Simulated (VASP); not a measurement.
OSZICAR of a VASP run on Pt:

**OSZICAR**
```
       N       E                     dE             d eps       ncg     rms          rms(c)
DAV:   1     0.358805499467E+03    0.35881E+03   -0.24187E+04  1520   0.118E+03
DAV:   2    -0.152826567481E+02   -0.37409E+03   -0.35776E+03  1892   0.267E+02
DAV:   3    -0.360626391188E+02   -0.20780E+02   -0.19126E+02  1852   0.572E+01
DAV:   4    -0.370050259630E+02   -0.94239E+00   -0.89811E+00  1912   0.116E+01
DAV:   5    -0.370346615448E+02   -0.29636E-01   -0.29368E-01  1940   0.207E+00    0.252E+01
DAV:   6    -0.394133611996E+02   -0.23787E+01   -0.21984E+01  1712   0.316E+01    0.266E+01
DAV:   7    -0.374224610098E+02    0.19909E+01   -0.35280E+01  1888   0.368E+01    0.164E+01
DAV:   8    -0.369799341681E+02    0.44253E+00   -0.16582E+01  1672   0.263E+01    0.129E+01
DAV:   9    -0.348596293017E+02    0.21203E+01   -0.74993E+00  1640   0.205E+01    0.445E+00
DAV:  10    -0.347918503503E+02    0.67779E-01   -0.70200E-01  1704   0.470E+00    0.302E+00
DAV:  11    -0.348233641036E+02   -0.31514E-01   -0.62776E-01  1676   0.456E+00    0.316E+00
DAV:  12    -0.347523316485E+02    0.71032E-01   -0.25277E-01  1720   0.299E+00    0.718E-01
DAV:  13    -0.347510144948E+02    0.13172E-02   -0.65717E-03  1688   0.463E-01    0.504E-01
DAV:  14    -0.347492718016E+02    0.17427E-02   -0.45011E-03  1728   0.460E-01    0.167E-01
DAV:  15    -0.347490439868E+02    0.22781E-03   -0.80603E-04  1808   0.179E-01    0.414E-02
DAV:  16    -0.347490530877E+02   -0.91009E-05   -0.13298E-04  1624   0.657E-02    0.529E-02
DAV:  17    -0.347490434122E+02    0.96755E-05   -0.67421E-05   980   0.504E-02
   1 F= -.34749043E+02 E0= -.34746510E+02  d E =-.347490E+02
       N       E                     dE             d eps       ncg     rms          rms(c)
DAV:   1    -0.347550608483E+02   -0.60078E-02   -0.38746E+00  1512   0.831E+00    0.459E-01
DAV:   2    -0.347979952703E+02   -0.42934E-01   -0.22888E-01  1664   0.268E+00    0.236E+00
DAV:   3    -0.347633367656E+02    0.34659E-01   -0.75351E-02  1696   0.156E+00    0.828E-01
DAV:   4    -0.347601942293E+02    0.31425E-02   -0.15384E-02  1732   0.825E-01    0.523E-01
DAV:   5    -0.347588473589E+02    0.13469E-02   -0.35041E-03  1640   0.416E-01    0.239E-01
DAV:   6    -0.347588072650E+02    0.40094E-04   -0.12730E-03  1724   0.211E-01    0.118E-01
DAV:   7    -0.347587095251E+02    0.97740E-04   -0.43236E-04  1684   0.146E-01    0.423E-02
DAV:   8    -0.347587003603E+02    0.91648E-05   -0.57924E-05  1560   0.402E-02
   2 F= -.34758700E+02 E0= -.34756674E+02  d E =-.965695E-02
       N       E                     dE             d eps       ncg     rms          rms(c)
DAV:   1    -0.347593254268E+02   -0.61590E-03   -0.79563E-01  1512   0.377E+00    0.216E-01
DAV:   2    -0.347662360659E+02   -0.69106E-02   -0.34327E-02  1668   0.110E+00    0.940E-01
DAV:   3    -0.347610143144E+02    0.52218E-02   -0.91060E-03  1696   0.591E-01    0.369E-01
DAV:   4    -0.347603308434E+02    0.68347E-03   -0.28509E-03  1716   0.349E-01    0.214E-01
DAV:   5    -0.347601155855E+02    0.21526E-03   -0.74776E-04  1648   0.189E-01    0.883E-02
DAV:   6    -0.347601391970E+02   -0.23611E-04   -0.15088E-04  1756   0.687E-02    0.562E-02
DAV:   7    -0.347601136456E+02    0.25551E-04   -0.92290E-05  1636   0.655E-02    0.181E-02
DAV:   8    -0.347601128624E+02    0.78323E-06   -0.94710E-06   768   0.169E-02
   3 F= -.34760113E+02 E0= -.34758312E+02  d E =-.110695E-01
       N       E                     dE             d eps       ncg     rms          rms(c)
DAV:   1    -0.347601270525E+02   -0.13407E-04   -0.36921E-02  1512   0.811E-01    0.477E-02
DAV:   2    -0.347603651004E+02   -0.23805E-03   -0.12457E-03  1652   0.211E-01    0.173E-01
DAV:   3    -0.347602058095E+02    0.15929E-03   -0.24455E-04  1632   0.989E-02    0.798E-02
DAV:   4    -0.347601738185E+02    0.31991E-04   -0.11853E-04  1548   0.704E-02    0.438E-02
DAV:   5    -0.347601662701E+02    0.75484E-05   -0.33601E-05   852   0.408E-02
   4 F= -.34760166E+02 E0= -.34758413E+02  d E =-.111229E-01
       N       E                     dE             d eps       ncg     rms          rms(c)
DAV:   1    -0.347607650347E+02   -0.59122E-03   -0.83734E-01  1512   0.392E+00    0.186E-01
DAV:   2    -0.347631129600E+02   -0.23479E-02   -0.16164E-02  1656   0.744E-01    0.455E-01
DAV:   3    -0.347617585078E+02    0.13545E-02   -0.46008E-03  1692   0.419E-01    0.971E-02
DAV:   4    -0.347616905133E+02    0.67994E-04   -0.55526E-04  1656   0.115E-01    0.924E-02
DAV:   5    -0.347617806732E+02   -0.90160E-04   -0.64590E-04  1648   0.184E-01    0.102E-01
DAV:   6    -0.347616881121E+02    0.92561E-04   -0.24788E-04  1608   0.124E-01    0.424E-02
DAV:   7    -0.347616736988E+02    0.14413E-04   -0.70635E-05  1308   0.489E-02    0.807E-03
DAV:   8    -0.347616732361E+02    0.46276E-06   -0.56920E-06   760   0.141E-02
   5 F= -.34761673E+02 E0= -.34760109E+02  d E =-.150697E-02
       N       E                     dE             d eps       ncg     rms          rms(c)
DAV:   1    -0.347616820332E+02   -0.83343E-05   -0.86112E-02  1512   0.126E+00    0.625E-02
DAV:   2    -0.347619114397E+02   -0.22941E-03   -0.16147E-03  1640   0.237E-01    0.135E-01
DAV:   3    -0.347617888550E+02    0.12258E-03   -0.58579E-04  1680   0.150E-01    0.318E-02
DAV:   4    -0.347617868515E+02    0.20035E-05   -0.13444E-04  1628   0.681E-02    0.460E-02
DAV:   5    -0.347617787164E+02    0.81352E-05   -0.32062E-05   800   0.426E-02
   6 F= -.34761779E+02 E0= -.34760267E+02  d E =-.161245E-02
       N       E                     dE             d eps       ncg     rms          rms(c)
DAV:   1    -0.347620992419E+02   -0.31239E-03   -0.23601E-01  1512   0.207E+00    0.627E-02
DAV:   2    -0.347623911740E+02   -0.29193E-03   -0.27565E-03  1612   0.310E-01    0.835E-02
DAV:   3    -0.347623723182E+02    0.18856E-04   -0.26866E-04  1720   0.100E-01    0.429E-02
DAV:   4    -0.347623887117E+02   -0.16394E-04   -0.31143E-04  1608   0.106E-01    0.827E-02
DAV:   5    -0.347623455076E+02    0.43204E-04   -0.15358E-04  1344   0.851E-02    0.310E-02
DAV:   6    -0.347623444093E+02    0.10983E-05   -0.68125E-05  1252   0.494E-02
   7 F= -.34762344E+02 E0= -.34760776E+02  d E =-.565693E-03
       N       E                     dE             d eps       ncg     rms          rms(c)
DAV:   1    -0.347613267101E+02    0.10188E-02   -0.21251E+00  1512   0.622E+00    0.207E-01
DAV:   2    -0.347638212443E+02   -0.24945E-02   -0.24819E-02  1520   0.929E-01    0.145E-01
DAV:   3    -0.347638730288E+02   -0.51785E-04   -0.25883E-03  1732   0.342E-01    0.213E-01
DAV:   4    -0.347636460096E+02    0.22702E-03   -0.13185E-03  1724   0.230E-01    0.122E-01
DAV:   5    -0.347636902353E+02   -0.44226E-04   -0.19947E-03  1680   0.262E-01    0.178E-01
DAV:   6    -0.347635244648E+02    0.16577E-03   -0.11548E-03  1688   0.194E-01    0.534E-02
DAV:   7    -0.347635031330E+02    0.21332E-04   -0.92910E-05  1480   0.679E-02    0.174E-02
DAV:   8    -0.347635005994E+02    0.25336E-05   -0.11081E-05   776   0.206E-02
   8 F= -.34763501E+02 E0= -.34761791E+02  d E =-.172188E-02
```

**Question.** Which electronic solver shows in the log?

**Answer.** It is blocked Davidson (ALGO = Normal, or the opening steps of other solvers). The INCAR had ALGO = Normal.

**Question.** Can the final energy be trusted as converged?

**Answer.** The run converged. It stopped with EDIFF = 1E-5, NELM = 100, NSW = 50 and EDIFFG = -0.03 after 8 ionic steps (PBE GGA, plane waves, VASP's PBE PAW potentials (set 64)).

The cell is a thin slab with vacuum, built from Pt (fcc): (100) face.
